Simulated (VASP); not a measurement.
# Hf3Ti (P-6m2) in VASP: settings compared

One crystal, Hf3Ti, is run at these levels: PBE, RPBE; tasks: relaxation of cell and atoms.

Program: VASP 6.6.1. These are calculated values, not measurements. Logs are shortened: lines on timing, memory, paths and dates and some standing lists are left out, and cuts for length are marked.

## (1) The crystal as given

Symmetry: P-6m2, No. 187, hexagonal system. Conventional cell: a = 3.007 Å, b = 3.007 Å, c = 7.566 Å, α = 90.00°, β = 90.00°, γ = 120.00°. Hf (site symmetry -6m2) has 12 Hf at 2.88 to 3.01 Å as nearest neighbours. Hf (site symmetry 3m) is surrounded by 3 Ti at 2.29 Å. Ti (site symmetry -6m2) is surrounded by 6 Hf at 2.29 Å.

The cell was built by a generator and needn't be a form met in nature.

## (2) Relaxation of cell and atoms, PBE

Contents of INCAR:

```
PREC = Accurate ; ENCUT = 600
EDIFF = 1E-6 ; ISMEAR = 1
SIGMA = 0.2 ; LREAL = F
LASPH = T ; NELM = 100
ALGO = Normal ; ISIF = 3
LWAVE = F ; LCHARG = F
GGA = PE ; IBRION = 2
NSW = 40 ; EDIFFG = -0.02
```

Contents of KPOINTS:

```
Automatic mesh
0
Gamma
  10 10 4
```

Contents of POSCAR:

```
Hf3Ti
1.0
    3.0069887300      0.0000000000      0.0000000000
   -1.5034943600      2.6041286300      0.0000000000
    0.0000000000      0.0000000000      7.5656822100
Hf Ti
3 1
Direct
    0.3333333300      0.6666666700      0.5000000000
    0.0000000000      0.0000000000      0.8033263700
    0.0000000000      0.0000000000      0.1966736300
    0.3333333300      0.6666666700      0.0000000000
```

Potentials or basis: VASP PAW PBE potentials, release 64 (Hf_pv, Ti_sv).

Command:

```console
$ cat potpaw_PBE.64/Hf_pv/POTCAR potpaw_PBE.64/Ti_sv/POTCAR > POTCAR
$ mpirun -np 1 vasp_std > vasp.out
```

OUTCAR:

```text
PREC = Accurate
   ENCUT = 600
   EDIFF = 1E-6
   ISMEAR = 1
   LREAL = F
   LASPH = T
   NELM = 100
   ISIF = 3
   GGA = PE
   IBRION = 2
   NSW = 40
   EDIFFG = -0.02

 ion  position               nearest neighbor table
   1  0.333  0.667  0.500-   2 2.88   3 2.88   2 2.88   3 2.88   2 2.88   3 2.88
   2  0.000  0.000  0.803-   4 2.29   4 2.29   4 2.29   1 2.88   1 2.88   1 2.88   3 2.98
   3  0.000  0.000  0.197-   4 2.29   4 2.29   4 2.29   1 2.88   1 2.88   1 2.88   2 2.98
   4  0.333  0.667  0.000-   2 2.29   3 2.29   2 2.29   3 2.29   2 2.29   3 2.29

  LATTYP: Found a hexagonal cell.
 ALAT       =     3.0069887300
 C/A-ratio  =     2.5160327787

  Lattice vectors:

 A1 = (   3.0069887300,   0.0000000000,   0.0000000000)
 A2 = (  -1.5034943600,   2.6041286300,   0.0000000000)
 A3 = (   0.0000000000,   0.0000000000,   7.5656822100)

Analysis of symmetry for initial positions (statically):
=====================================================================
 Subroutine PRICEL returns:
 Original cell was already a primitive cell.

 Routine SETGRP: Setting up the symmetry group for a
 hexagonal supercell.

 Subroutine GETGRP returns: Found 12 space group operations
 (whereof 12 operations were pure point group operations)
 out of a pool of 24 trial point group operations.

The static configuration has the point symmetry D_3h.

Analysis of symmetry for dynamics (positions and initial velocities):
=====================================================================
 Subroutine PRICEL returns:
 Original cell was already a primitive cell.

 Routine SETGRP: Setting up the symmetry group for a
 hexagonal supercell.

 Subroutine GETGRP returns: Found 12 space group operations
 (whereof 12 operations were pure point group operations)
 out of a pool of 24 trial point group operations.

The dynamic configuration has the point symmetry D_3h.

 Subroutine INISYM returns: Found 12 space group operations
 (whereof 12 operations are pure point group operations),
 and found     1 'primitive' translations

----------------------------------------------------------------------------------------

                                     Primitive cell

  volume of cell :      59.2437

  direct lattice vectors                    reciprocal lattice vectors
     3.006988730  0.000000000  0.000000000     0.332558613  0.192002804  0.000000000
    -1.503494360  2.604128630  0.000000000     0.000000000  0.384005609  0.000000000
     0.000000000  0.000000000  7.565682210     0.000000000  0.000000000  0.132175787

  length of vectors
     3.006988730  3.006988728  7.565682210     0.384005609  0.384005609  0.132175787

  position of ions in fractional coordinates (direct lattice)
     0.333333330  0.666666670  0.500000000
     0.000000000  0.000000000  0.803326370
     0.000000000  0.000000000  0.196673630
     0.333333330  0.666666670  0.000000000

  ion indices of the primitive-cell ions
   primitive index   ion index
                 1           1
                 2           2
                 3           3
                 4           4

----------------------------------------------------------------------------------------

 KPOINTS: Automatic mesh

Automatic generation of k-mesh.
 Grid dimensions read from file:
 generate k-points for:   10   10    4

 Generating k-lattice:

  Cartesian coordinates                     Fractional coordinates (reciprocal lattice)
     0.033255861  0.019200280  0.000000000     0.100000000  0.000000000  0.000000000
     0.000000000  0.038400561  0.000000000     0.000000000  0.100000000  0.000000000
     0.000000000  0.000000000  0.033043947     0.000000000  0.000000000  0.250000000

  Length of vectors
     0.038400561  0.038400561  0.033043947

  Shift w.r.t. Gamma in fractional coordinates (k-lattice)
     0.000000000  0.000000000  0.000000000

 Subroutine IBZKPT returns following result:
 ===========================================

 Found     42 irreducible k-points:

 Following reciprocal coordinates:
            Coordinates               Weight
  0.000000  0.000000  0.000000      1.000000
  0.100000 -0.000000  0.000000      6.000000
  0.200000 -0.000000  0.000000      6.000000
  0.300000  0.000000  0.000000      6.000000
  0.400000  0.000000  0.000000      6.000000
  0.500000 -0.000000  0.000000      3.000000
[... 16 lines left out ...]
  0.300000  0.100000  0.250000     24.000000
  0.400000  0.100000  0.250000     24.000000
 [... further k-points ...]
   k-points           NKPTS =     42   k-points in BZ     NKDIM =     42   number of bands    NBANDS=     25
   number of dos      NEDOS =    301   number of ions     NIONS =      4
   total plane-waves  NPLWV =  34560
   dimension x,y,z NGX =    24 NGY =   24 NGZ =   60
   dimension x,y,z NGXF=    48 NGYF=   48 NGZF=  120
   ions per type =               3   1
   NGX,Y,Z   is equivalent  to a cutoff of  13.27, 13.27, 13.18 a.u.
   NGXF,Y,Z  is equivalent  to a cutoff of  26.54, 26.54, 26.37 a.u.
 SYSTEM =  unknown system
   PREC   = accura    normal or accurate (medium, high low for compatibility)
   ISTART =      0    job   : 0-new  1-cont  2-samecut
   ICHARG =      2    charge: 1-file 2-atom 10-const
   ISPIN  =      1    spin polarized calculation?
   LNONCOLLINEAR =      F non collinear calculations
   LSORBIT =      F    spin-orbit coupling
   LASPH  =      T    aspherical Exc in radial PAW
   ENCUT  =  600.0 eV  44.10 Ry    6.64 a.u.   6.01  6.01 15.11*2*pi/ulx,y,z
   NELM   =    100;   NELMIN=  2; NELMDL= -5     # of ELM steps
   EDIFF  = 0.1E-05   stopping-criterion for ELM
   LREAL  =      F    real-space projection
   EDIFFG = -.2E-01   stopping-criterion for IOM
   NSW    =     40    number of steps for IOM
   IBRION =      2    ionic relax: 0-MD 1-quasi-New 2-CG
   NFREE  =      1    steps in history (QN), initial steepest desc. (CG)
   ISIF   =      3    stress and relaxation
   ISYM   =      2    0-nonsym 1-usesym 2-fastsym
   POTIM  = 0.5000    time-step for ionic-motion
   TEBEG  =    0.0;   TEEND  =   0.0 temperature during run
   PSTRESS=    0.0 pullay stress
   NELECT =      42.0000    total number of electrons
   NUPDOWN=      -1.0000    fix difference up-down
   EMIN   =  10.00;   EMAX   =-10.00  energy-range for DOS
   EFERMI =   0.00;   METHOD = LEGACY
   ISMEAR =     1;   SIGMA  =   0.20  broadening in eV -4-tet -1-fermi 0-gaus
   EFERMI_NEDOS =   21; number of points for ismear=-14 and -15
   IALGO  =     38    algorithm
   IMIX   =      4    mixing-type and parameters
     AMIX     =   0.40;   BMIX     =  1.00
     AMIX_MAG =   1.60;   BMIX_MAG =  1.00
  volume/ion in A,a.u.               =      14.81        99.95
  Fermi-wavevector in a.u.,A,eV,Ry     =   1.459746  2.758519 28.992069  2.130857
  Thomas-Fermi vector in A             =   2.576276
   LORBIT       =      0    0 simple, 1 ext, 2 COOP (PROOUT), +10 PAW based schemes
   GGA     = PE    functional components
   LHFCALC =     F    Hartree Fock is set to
   AEXX    =    0.0000 exact exchange contribution
   IVDW    =     0    specifies the selected vdW correction
   LEPSILON=     F    determine dielectric tensor
   LRPA    =     F    only Hartree local field effects (RPA)
 conjugate gradient relaxation of ions
 non-spin polarized calculation
 Methfessel and Paxton  Order N= 1 SIGMA  =   0.20
  energy-cutoff  :      600.00
  volume of cell :       59.24
 maximum number of plane-waves:      2008
   NGX = 13   NGY = 13   NGZ = 31

--------------------------------------- Ionic step        1  -------------------------------------------

 number of electron      42.0000004 magnetization

 Free energy of the ion-electron system (eV)
  ---------------------------------------------------
  ext. energy  EPLUGINS =         0.00000000
  ---------------------------------------------------
  free energy    TOTEN  =       -30.13615018 eV

  energy without entropy =      -30.13594645  energy(sigma->0) =      -30.13608227

------------------------ aborting loop because EDIFF is reached ----------------------------------------

  FORCE on cell =-STRESS in cart. coord.  units (eV):
  Direction    XX          YY          ZZ          XY          YZ          ZX
  --------------------------------------------------------------------------------------
  -------------------------------------------------------------------------------------
  Total       25.9529755     25.9529755     32.5121676      0.0000000     -0.0000000      0.0000000
  in kB      701.8679489    701.8679494    879.2536486      0.0000013     -0.0000000      0.0000000
  external PRESSURE =     760.9965156 kB  Pullay stress =       0.0000000 kB
[... 23 lines left out ...]
  energy  without entropy=      -30.1359464523  energy(sigma->0) =      -30.13608227

--------------------------------------- Ionic step        2  -------------------------------------------

 number of electron      41.9999989 magnetization

 E-fermi :   2.2871     XC(G=0):  -9.1337

 val. band max:        2.2850268044   @ k =   0.3000   0.3000   0.5000
 cond. band min:       2.2912184083   @ k =   0.3000   0.2000   0.0000
 fundamental gap:      0.0061916039
 Fermi energy:         2.2871131351

 k-point     1 :       0.0000    0.0000    0.0000
  band No.  band energies     occupation
      1     -55.3625      2.00000
      2     -31.5917      2.00000
      3     -31.5917      2.00000
      4     -31.5759      2.00000
      5     -29.7146      2.00000
      6     -29.6477      2.00000
[... 732 lines left out ...]
  FREE ENERGIE OF THE ION-ELECTRON SYSTEM (eV)
  ---------------------------------------------------
  free  energy   TOTEN  =       -36.5163392461 eV

  energy  without entropy=      -36.5198907506  energy(sigma->0) =      -36.51752308

[... ionic steps 4 to 10 ...]

--------------------------------------- Ionic step       11  -------------------------------------------

 number of electron      42.0000005 magnetization

------------------------ aborting loop because EDIFF is reached ----------------------------------------

  FORCE on cell =-STRESS in cart. coord.  units (eV):
  Direction    XX          YY          ZZ          XY          YZ          ZX
  --------------------------------------------------------------------------------------
  -------------------------------------------------------------------------------------
  Total        0.1087054      0.1087054     -0.1181718      0.0000000      0.0000000      0.0000000
  in kB        2.0529295      2.0529296     -2.2317035      0.0000000      0.0000000      0.0000000
  external PRESSURE =       0.6247185 kB  Pullay stress =       0.0000000 kB
[... 61 lines left out ...]
  energy  without entropy=      -37.4753103896  energy(sigma->0) =      -37.46925172

--------------------------------------- Ionic step       13  -------------------------------------------

 number of electron      42.0000006 magnetization

 Free energy of the ion-electron system (eV)
  ---------------------------------------------------
  ext. energy  EPLUGINS =         0.00000000
  ---------------------------------------------------
  free energy    TOTEN  =       -37.46624735 eV

  energy without entropy =      -37.47542679  energy(sigma->0) =      -37.46930716

 E-fermi :   5.5660     XC(G=0): -11.2998

 val. band max:        5.5425282437   @ k =   0.1000   0.1000   0.5000
 cond. band min:       5.5702022197   @ k =   0.3000   0.3000   0.2500
 fundamental gap:      0.0276739760
 Fermi energy:         5.5660341716

 k-point     1 :       0.0000    0.0000    0.0000
  band No.  band energies     occupation
      1     -51.4451      2.00000
      2     -27.7835      2.00000
      3     -27.5339      2.00000
      4     -27.5339      2.00000
      5     -25.3037      2.00000
      6     -25.0106      2.00000
[... 694 lines left out ...]
  FREE ENERGIE OF THE ION-ELECTRON SYSTEM (eV)
  ---------------------------------------------------
  free  energy   TOTEN  =       -37.4662473472 eV

  energy  without entropy=      -37.4754267854  energy(sigma->0) =      -37.46930716

 reached required accuracy - stopping structural energy minimisation
```

Run time: 7.1 min. Hardware: 1 thread of Intel Xeon 6975P-C (Granite Rapids), shared host; peak memory 0.23 GiB.

What came out:

```
Free energy                            : -37.4662 eV
Relaxed volume                         : 21.23 Å³/atom
Relaxed cell                           : a = 3.156 Å, b = 3.156 Å, c = 9.846 Å, α = 90.00°, β = 90.00°, γ = 120.00°
Space group after relaxing (to 0.05 Å) : P-6m2 (No. 187)
Energy gained by relaxing              : 1832.5 meV/atom
Ionic steps                            : 13
Pressure after relaxing                : 0.0 GPa
Largest force after relaxing           : 0.019 eV/Å
Band gap on the k mesh                 : none (metal or under the smearing width)
```

Forces on the atoms (eV/Å):
```
Hf   0.000  0.000  0.000
Hf   0.000  0.000 -0.019
Hf   0.000  0.000  0.019
Ti   0.000  0.000  0.000
```

Step by step:
```tsv
step	energy change (eV)	largest force (eV/Å)	pressure (GPa)	volume (Å³)
1	0.0000	6.7680	76.10	59.24
2	-1.4681	0.1505	-20.30	142.19
3	-6.3802	1.3137	-5.93	92.26
4	-6.4153	1.4542	-3.59	89.90
5	-6.4186	1.5231	-2.51	88.85
6	-7.0041	0.9625	-1.13	86.57
7	-7.3176	0.1283	1.94	83.46
8	-7.3178	0.0765	2.23	83.24
9	-7.3126	0.0249	-2.37	86.87
10	-7.3297	0.0254	0.05	84.87
11	-7.3297	0.0268	0.06	84.84
12	-7.3301	0.0202	0.04	84.89
13	-7.3301	0.0191	0.04	84.91
```

Final structure:
```
CELL_PARAMETERS angstrom
3.15552 0.00000 0.00000
-1.57776 2.73276 0.00000
0.00000 0.00000 9.84605
ATOMIC_POSITIONS crystal
Hf 0.33333 0.66667 0.50000
Hf 0.00000 0.00000 0.75958
Hf 0.00000 0.00000 0.24042
Ti 0.33333 0.66667 0.00000
```

Caveat: the volume moved by over 15 % at a fixed basis, so the end points are rough. The run has no spin-orbit coupling, so splittings on Hf are missing.

## (3) Relaxation of cell and atoms, RPBE

Contents of INCAR:

```
SYSTEM = Hf3Ti
ALGO = Normal
EDIFF = 1E-7
EDIFFG = -0.01
ENCUT = 600
GGA = RP
IBRION = 2
ISIF = 3
ISMEAR = 1
LASPH = .TRUE.
LCHARG = .FALSE.
LREAL = .FALSE.
LWAVE = .FALSE.
NELM = 80
NSW = 40
PREC = Accurate
SIGMA = 0.2
```

Contents of KPOINTS:

```
k-points
0
G
  10 10 4
  0 0 0
```

POSCAR is that of step 2.

Potentials or basis: VASP PAW PBE potentials, release 64 (Hf_pv, Ti_sv).

Command:

```console
$ cat potpaw_PBE.64/Hf_pv/POTCAR potpaw_PBE.64/Ti_sv/POTCAR > POTCAR
$ mpirun -np 1 vasp_std > vasp.out
```

It took 10 min on 1 thread of Intel Xeon 6975P-C (Granite Rapids), shared host; peak memory 0.24 GiB.

The run converged. Its results:

```yaml
Free_energy: -35.8136 eV
Relaxed_volume: 21.80 Å³/atom
Relaxed_cell: a = 3.184 Å, b = 3.184 Å, c = 9.935 Å, α = 90.00°, β = 90.00°, γ = 120.00°
Space_group_after_relaxing_to_0.05_Å: P-6m2 (No. 187)
Energy_gained_by_relaxing: 2003.8 meV/atom
Ionic_steps: 18
Pressure_after_relaxing: 0.0 GPa
Band_gap_on_the_k_mesh: none (metal or under the smearing width)
```

The path:
```csv
step,energy change (eV),largest force (eV/Å),pressure (GPa),volume (Å³)
1,0.0000,6.9103,80.58,59.24
2,-1.9816,0.1548,-19.25,148.64
3,-7.0798,1.2277,-5.70,94.85
4,-7.1176,1.3715,-3.46,92.35
5,-7.1216,1.4470,-2.27,91.12
6,-7.7074,0.9188,-1.14,88.93
7,-8.0048,0.1711,1.50,85.98
8,-8.0050,0.1284,1.75,85.77
9,-8.0042,0.0346,-1.80,88.82
10,-8.0137,0.0783,-0.04,87.25
11,-8.0146,0.0528,-0.05,87.26
12,-8.0149,0.0347,-0.05,87.26
13,-8.0147,0.0017,-0.06,87.28
14,-8.0150,0.0241,-0.06,87.27
15,-8.0151,0.0089,0.08,87.15
16,-8.0151,0.0084,0.08,87.15
17,-8.0151,0.0030,-0.04,87.26
18,-8.0151,0.0010,0.00,87.22
```

Final structure:
```
Hf Ti
1.0
     3.18392    0.00000    0.00000
    -1.59196    2.75735    0.00000
     0.00000    0.00000    9.93465
Hf Ti
3 1
Direct
  0.33333 0.66667 0.50000
  0.00000 0.00000 0.75909
  0.00000 0.00000 0.24091
  0.33333 0.66667 0.00000
```

Levels at points of the mesh, in eV from the Fermi level:
```tsv
k point	band 19	band 20	band 21	band 22	band 23	band 24
(0.00, 0.00, 0.00)	0.17	0.59	0.59	0.81	0.81	0.81
(0.50, 0.00, 0.00)	-0.93	-0.88	-0.74	0.49	0.79	0.95
(0.00, 0.00, 0.50)	0.30	0.58	0.58	0.77	0.77	0.93
(0.50, 0.00, 0.50)	-1.30	-1.20	-1.00	0.64	1.02	1.17
```

Caveat: the volume moved by over 15 % at a fixed basis, so the end points are rough; the PAW data sets were made with another functional, which shifts forces and pressure a little.

## (4) The reference run

An earlier run on the cell as given: functional PBE; potentials or basis VASP PAW PBE potentials, release 64 (Hf_pv, Ti_sv); cutoff 520 eV; k mesh 10 × 10 × 4; occupations fermi-dirac, width 0.05 eV; no spin polarisation.

- Pressure: 76.2 GPa
- Largest force: 6.755 eV/Å
- Band gap on the k mesh: none (metal or under the smearing width)

## (5) Overview

| task | level | cell | cutoff (eV) | smearing | gap on the mesh (eV) | pressure (GPa) | relaxed volume (Å³/atom) | largest force (eV/Å) |
| --- | --- | --- | --- | --- | --- | --- | --- | --- |
| relaxation of cell and atoms | PBE | relaxed | 600 | methfessel-paxton 0.2 eV | none | 0.0 | 21.23 | 0.02 |
| relaxation of cell and atoms | RPBE | relaxed | 600 | methfessel-paxton 0.2 eV | none | 0.0 | 21.80 | - |
| single point | PBE | as given | 520 | fermi-dirac 0.05 eV | none | 76.2 | - | 6.75 |

Alike in all rows: potentials or basis VASP PAW PBE potentials, release 64 (Hf_pv, Ti_sv); no spin polarisation; k mesh 10 × 10 × 4.

Caveats: the volume moved by over 15 % at a fixed basis, so the end points are rough (some runs); the PAW data sets were made with another functional, which shifts forces and pressure a little (some runs); the pressure on the cell as given is tens of GPa (some runs); forces of over 1 eV/Å show positions far from the minimum, so gaps and moduli don't describe the material at rest (some runs).

Absolute energies hang on the potentials; compare differences alone.
